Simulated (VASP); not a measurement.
# BiN (Pmc2_1) in VASP: single point with PBEsol

Aim: the single point of BiN with PBEsol.

Program: VASP 6.6.1. These are calculated values, not measurements. Logs are shortened: lines on timing, memory, paths and dates and some standing lists are left out, and cuts for length are marked.

### Step 1. The cell of the first run

The structure is orthorhombic, space group Pmc2_1 (No. 26). Conventional cell: a = 3.874 Å, b = 3.874 Å, c = 10.956 Å, α = 90.00°, β = 90.00°, γ = 90.00°. Within 3.0 Å of Bi (site symmetry m) lie 4 N at 2.28 to 2.47 Å. Bi (site symmetry m) has 4 N at 2.35 to 2.39 Å within 3.1 Å. N (site symmetry m) has 4 Bi at 2.35 to 2.39 Å within 3.1 Å. N (site symmetry m) has 4 Bi at 2.28 to 2.47 Å within 3.0 Å.

### Step 2. Single point, PBEsol (mode frozen in, largest shift 0.22 Å)

Input file INCAR:

```
SYSTEM = BiN
  ALGO = Normal
  EDIFF = 1E-6
  ENCUT = 520
  GGA = PS
  ISIF = 2
  ISMEAR = 1
  LASPH = .True.
  LCHARG = .False.
  LREAL = .False.
  LWAVE = .False.
  NBANDS = 50
  NELM = 100
  PREC = Accurate
  SIGMA = 0.15
```

Input file KPOINTS:

```
k-points
0
Gamma
  8 8 4
  0 0 0
```

Input file POSCAR:

```
BiN
1.0
    0.0000000000     -2.7390331590     -2.7390331590
    0.0000000000      2.7390331590     -2.7390331590
   10.9561326360      0.0000000000      0.0000000000
Bi N
4 4
Direct
    0.5000000000      0.4734876073      0.2500000000
    0.5000000000      0.5265123927      0.7500000000
    0.0000000000     -0.0038127633      0.0000000000
    0.0000000000      0.0038127633      0.5000000000
    0.0000000000      0.5032271906      0.8750000000
    0.0000000000      0.4967728094      0.3750000000
    0.5000000000      0.0567950378      0.6250000000
    0.5000000000     -0.0567950378      0.1250000000
```

Potentials or basis: VASP PAW PBE potentials, release 64 (Bi_d, N).

Started as:

```bash
$ cat potpaw_PBE.64/Bi_d/POTCAR potpaw_PBE.64/N/POTCAR > POTCAR
$ mpirun -np 1 vasp_std > vasp.out
```

OUTCAR:

```text
SYSTEM = BiN
   EDIFF = 1E-6
   ENCUT = 520
   GGA = PS
   ISIF = 2
   ISMEAR = 1
   LASPH = .True.
   LREAL = .False.
   NELM = 100
   PREC = Accurate

 ion  position               nearest neighbor table
   1  0.500  0.473  0.250-   8 2.28   6 2.37   6 2.37   8 2.47   4 3.82   4 3.82   3 3.83   3 3.83
                             3 3.92   3 3.92
   2  0.500  0.527  0.750-   7 2.28   5 2.37   5 2.37   7 2.47   3 3.82   3 3.82   4 3.83   4 3.83
                             4 3.92   4 3.92
   3  0.000  0.996  0.000-   5 2.35   8 2.38   8 2.38   5 2.39   2 3.82   2 3.82   1 3.83   1 3.83
                             1 3.92   1 3.92
   4  0.000  0.004  0.500-   6 2.35   7 2.38   7 2.38   6 2.39   1 3.82   1 3.82   2 3.83   2 3.83
                             2 3.92   2 3.92
   5  0.000  0.503  0.875-   3 2.35   2 2.37   2 2.37   3 2.39
   6  0.000  0.497  0.375-   4 2.35   1 2.37   1 2.37   4 2.39
   7  0.500  0.057  0.625-   2 2.28   4 2.38   4 2.38   2 2.47
   8  0.500  0.943  0.125-   1 2.28   3 2.38   3 2.38   1 2.47

  LATTYP: Found a simple tetragonal cell.
 ALAT       =     3.8735778412
 C/A-ratio  =     2.8284271247

  Lattice vectors:

 A1 = (   0.0000000000,  -2.7390331590,  -2.7390331590)
 A2 = (   0.0000000000,   2.7390331590,  -2.7390331590)
 A3 = (  10.9561326360,   0.0000000000,   0.0000000000)

Analysis of symmetry for initial positions (statically):
=====================================================================
 Subroutine PRICEL returns:
 Original cell was already a primitive cell.

 Routine SETGRP: Setting up the symmetry group for a
 simple tetragonal supercell.

 Subroutine GETGRP returns: Found  4 space group operations
 (whereof  2 operations were pure point group operations)
 out of a pool of 16 trial point group operations.

The static configuration has the point symmetry C_1h.
 The point group associated with its full space group is C_2v.

Analysis of symmetry for dynamics (positions and initial velocities):
=====================================================================
 Subroutine PRICEL returns:
 Original cell was already a primitive cell.

 Routine SETGRP: Setting up the symmetry group for a
 simple tetragonal supercell.

 Subroutine GETGRP returns: Found  4 space group operations
 (whereof  2 operations were pure point group operations)
 out of a pool of 16 trial point group operations.

The dynamic configuration has the point symmetry C_1h.
 The point group associated with its full space group is C_2v.

 Subroutine INISYM returns: Found  4 space group operations
 (whereof  2 operations are pure point group operations),
 and found     1 'primitive' translations

----------------------------------------------------------------------------------------

                                     Primitive cell

  volume of cell :     164.3924

  direct lattice vectors                    reciprocal lattice vectors
     0.000000000 -2.739033159 -2.739033159     0.000000000 -0.182546165 -0.182546165
     0.000000000  2.739033159 -2.739033159     0.000000000  0.182546165 -0.182546165
    10.956132636  0.000000000  0.000000000     0.091273083  0.000000000  0.000000000

  length of vectors
     3.873577841  3.873577841 10.956132636     0.258159263  0.258159263  0.091273083

  position of ions in fractional coordinates (direct lattice)
     0.500000000  0.473487607  0.250000000
     0.500000000  0.526512393  0.750000000
     0.000000000  0.996187237  0.000000000
     0.000000000  0.003812763  0.500000000
     0.000000000  0.503227191  0.875000000
     0.000000000  0.496772809  0.375000000
     0.500000000  0.056795038  0.625000000
     0.500000000  0.943204962  0.125000000

  ion indices of the primitive-cell ions
   primitive index   ion index
                 1           1
                 2           2
                 3           3
                 4           4
                 5           5
                 6           6
                 7           7
                 8           8

----------------------------------------------------------------------------------------

 KPOINTS: k-points

Automatic generation of k-mesh.
 Grid dimensions read from file:
 generate k-points for:    8    8    4

 Generating k-lattice:

  Cartesian coordinates                     Fractional coordinates (reciprocal lattice)
     0.000000000 -0.022818271 -0.022818271     0.125000000  0.000000000  0.000000000
     0.000000000  0.022818271 -0.022818271     0.000000000  0.125000000  0.000000000
     0.022818271  0.000000000  0.000000000     0.000000000  0.000000000  0.250000000

  Length of vectors
     0.032269908  0.032269908  0.022818271

  Shift w.r.t. Gamma in fractional coordinates (k-lattice)
     0.000000000  0.000000000  0.000000000

 Subroutine IBZKPT returns following result:
 ===========================================

 Found     75 irreducible k-points:

 Following reciprocal coordinates:
            Coordinates               Weight
  0.000000  0.000000  0.000000      1.000000
  0.125000  0.000000  0.000000      2.000000
  0.000000  0.125000  0.000000      2.000000
  0.250000  0.000000  0.000000      2.000000
  0.000000  0.250000  0.000000      2.000000
  0.375000  0.000000  0.000000      2.000000
[... 16 lines left out ...]
  0.500000  0.375000  0.000000      2.000000
 -0.375000  0.500000  0.000000      2.000000
 [... further k-points ...]
   k-points           NKPTS =     75   k-points in BZ     NKDIM =     75   number of bands    NBANDS=     50
   number of dos      NEDOS =    301   number of ions     NIONS =      8
   total plane-waves  NPLWV =  75600
   dimension x,y,z NGX =    30 NGY =   30 NGZ =   84
   dimension x,y,z NGXF=    60 NGYF=   60 NGZF=  168
   ions per type =               4   4
   NGX,Y,Z   is equivalent  to a cutoff of  12.88, 12.88, 12.75 a.u.
   NGXF,Y,Z  is equivalent  to a cutoff of  25.75, 25.75, 25.49 a.u.
 SYSTEM =  BiN
   PREC   = accura    normal or accurate (medium, high low for compatibility)
   ISTART =      0    job   : 0-new  1-cont  2-samecut
   ICHARG =      2    charge: 1-file 2-atom 10-const
   ISPIN  =      1    spin polarized calculation?
   LNONCOLLINEAR =      F non collinear calculations
   LSORBIT =      F    spin-orbit coupling
   LASPH  =      T    aspherical Exc in radial PAW
   ENCUT  =  520.0 eV  38.22 Ry    6.18 a.u.   7.20  7.20 20.37*2*pi/ulx,y,z
   NELM   =    100;   NELMIN=  2; NELMDL= -5     # of ELM steps
   EDIFF  = 0.1E-05   stopping-criterion for ELM
   LREAL  =      F    real-space projection
   EDIFFG = 0.1E-04   stopping-criterion for IOM
   NSW    =      0    number of steps for IOM
   IBRION =     -1    ionic relax: 0-MD 1-quasi-New 2-CG
   NFREE  =      0    steps in history (QN), initial steepest desc. (CG)
   ISIF   =      2    stress and relaxation
   ISYM   =      2    0-nonsym 1-usesym 2-fastsym
   POTIM  = 0.5000    time-step for ionic-motion
   TEBEG  =    0.0;   TEEND  =   0.0 temperature during run
   PSTRESS=    0.0 pullay stress
   NELECT =      80.0000    total number of electrons
   NUPDOWN=      -1.0000    fix difference up-down
   EMIN   =  10.00;   EMAX   =-10.00  energy-range for DOS
   EFERMI =   0.00;   METHOD = LEGACY
   ISMEAR =     1;   SIGMA  =   0.15  broadening in eV -4-tet -1-fermi 0-gaus
   EFERMI_NEDOS =   21; number of points for ismear=-14 and -15
   IALGO  =     38    algorithm
   IMIX   =      4    mixing-type and parameters
     AMIX     =   0.40;   BMIX     =  1.00
     AMIX_MAG =   1.60;   BMIX_MAG =  1.00
  volume/ion in A,a.u.               =      20.55       138.67
  Fermi-wavevector in a.u.,A,eV,Ry     =   1.287689  2.433379 22.560393  1.658142
  Thomas-Fermi vector in A             =   2.419688
   LORBIT       =      0    0 simple, 1 ext, 2 COOP (PROOUT), +10 PAW based schemes
   GGA     = PS    functional components
   LHFCALC =     F    Hartree Fock is set to
   AEXX    =    0.0000 exact exchange contribution
   IVDW    =     0    specifies the selected vdW correction
   LEPSILON=     F    determine dielectric tensor
   LRPA    =     F    only Hartree local field effects (RPA)
 non-spin polarized calculation
 Methfessel and Paxton  Order N= 1 SIGMA  =   0.15
  energy-cutoff  :      520.00
  volume of cell :      164.39
 maximum number of plane-waves:      4460
 NGX is ok and might be reduce to    30
   NGX = 15   NGY = 15   NGZ = 41

 number of electron      79.9999978 magnetization

 Free energy of the ion-electron system (eV)
  ---------------------------------------------------
  ext. energy  EPLUGINS =         0.00000000
  ---------------------------------------------------
  free energy    TOTEN  =       -45.30386113 eV

  energy without entropy =      -45.30363841  energy(sigma->0) =      -45.30378689

 E-fermi :   6.5836     XC(G=0): -10.2376

 val. band max:        6.5771693986   @ k =   0.3750   0.3750   0.2500
 cond. band min:       6.5857253976   @ k =   0.5000   0.3750   0.0000
 fundamental gap:      0.0085559990
 Fermi energy:         6.5836014027

 k-point     1 :       0.0000    0.0000    0.0000
  band No.  band energies     occupation
      1     -16.4935      2.00000
      2     -16.4581      2.00000
      3     -16.4436      2.00000
      4     -16.4097      2.00000
      5     -16.4088      2.00000
      6     -16.4066      2.00000
[... 42 lines left out ...]
     49      10.9232      0.00000
     50      11.0885      0.00000

 k-point     2 :       0.1250    0.0000    0.0000
  band No.  band energies     occupation
      1     -16.4844      2.00000
      2     -16.4529      2.00000
      3     -16.4391      2.00000
      4     -16.4135      2.00000
      5     -16.4056      2.00000
      6     -16.4008      2.00000
[... 42 lines left out ...]
     49      10.7988      0.00000
     50      10.9932      0.00000

 k-point     3 :       0.0000    0.1250    0.0000
  band No.  band energies     occupation
      1     -16.4849      2.00000
      2     -16.4532      2.00000
      3     -16.4391      2.00000
      4     -16.4122      2.00000
      5     -16.4068      2.00000
      6     -16.4013      2.00000
[... 42 lines left out ...]
     49      10.7898      0.00000
     50      10.8434      0.00000

 k-point     4 :       0.2500    0.0000    0.0000
  band No.  band energies     occupation
      1     -16.4636      2.00000
      2     -16.4441      2.00000
      3     -16.4341      2.00000
      4     -16.4220      2.00000
      5     -16.3971      2.00000
      6     -16.3900      2.00000
[... 999 lines left out ...]
 k-point    23 :       0.5000    0.3750    0.0000
  band No.  band energies     occupation
      1     -16.4864      2.00000
      2     -16.4861      2.00000
      3     -16.4487      2.00000
      4     -16.4485      2.00000
      5     -16.3865      2.00000
      6     -16.3839      2.00000
[... 42 lines left out ...]
     49      11.7678      0.00000
     50      11.8271      0.00000

 k-point    24 :      -0.3750    0.5000    0.0000
  band No.  band energies     occupation
      1     -16.4871      2.00000
      2     -16.4856      2.00000
      3     -16.4496      2.00000
      4     -16.4473      2.00000
      5     -16.3875      2.00000
      6     -16.3837      2.00000
[... 42 lines left out ...]
     49      11.7164      0.00000
     50      11.8301      0.00000

 [... further k-points ...]

------------------------ aborting loop because EDIFF is reached ----------------------------------------

  FORCE on cell =-STRESS in cart. coord.  units (eV):
  Direction    XX          YY          ZZ          XY          YZ          ZX
  --------------------------------------------------------------------------------------
  -------------------------------------------------------------------------------------
  Total       -0.0914601     -0.0062686     -0.0062686      0.0000000     -0.2144424      0.0000000
  in kB       -0.8913746     -0.0610946     -0.0610946      0.0000000     -2.0899667      0.0000000
  external PRESSURE =      -0.3378546 kB  Pullay stress =       0.0000000 kB

 VOLUME and BASIS-vectors are now :
 -----------------------------------------------------------------------------
  energy-cutoff  :      520.00
  volume of cell :      164.39
      direct lattice vectors                 reciprocal lattice vectors
     0.000000000 -2.739033159 -2.739033159     0.000000000 -0.182546165 -0.182546165
     0.000000000  2.739033159 -2.739033159     0.000000000  0.182546165 -0.182546165
    10.956132636  0.000000000  0.000000000     0.091273083  0.000000000  0.000000000

 POSITION                                       TOTAL-FORCE (eV/Angst)
 -----------------------------------------------------------------------------------
      2.73903     -0.07262     -2.66641         0.126106     -0.238320      0.238320
      8.21710      0.07262     -2.81165         0.126106      0.238320     -0.238320
      0.00000      2.72859     -2.72859         0.046378     -0.059872      0.059872
      5.47807      0.01044     -0.01044         0.046378      0.059872     -0.059872
      9.58662      1.37836     -1.37836         0.004210     -0.005741      0.005741
      4.10855      1.36068     -1.36068         0.004210      0.005741     -0.005741
      6.84758     -1.21395     -1.52508        -0.176694     -0.019540      0.019540
      1.36952      1.21395     -3.95299        -0.176694      0.019540     -0.019540
 -----------------------------------------------------------------------------------
    total drift:                               -0.000054      0.000000     -0.000000

  FREE ENERGIE OF THE ION-ELECTRON SYSTEM (eV)
  ---------------------------------------------------
  free  energy   TOTEN  =       -45.3038611264 eV

  energy  without entropy=      -45.3036384073  energy(sigma->0) =      -45.30378689
```

Run time: 10 min. Hardware: 1 thread of Intel Xeon Platinum 8375C at 2.90GHz (Ice Lake), shared host; peak memory 0.54 GiB.

What came out:

```yaml
Free_energy: -45.3039 eV
Pressure: 0.0 GPa
Largest_force: 0.360 eV/Å
Band_gap_on_the_k_mesh: zero (band 40 reaches 6.88 eV, above the bottom of band 41 at 6.20 eV)
```

Forces on the atoms (eV/Å):
```
Bi   0.126 -0.238  0.238
Bi   0.126  0.238 -0.238
Bi   0.046 -0.060  0.060
Bi   0.046  0.060 -0.060
N    0.004 -0.006  0.006
N    0.004  0.006 -0.006
N   -0.177 -0.020  0.020
N   -0.177  0.020 -0.020
```

Caveat: the cell differs from its parent crystal (mode frozen in, largest shift 0.22 Å); the PAW data sets were made with another functional, which shifts forces and pressure a little; spin-orbit coupling is left out, which moves the levels of the heavy elements.
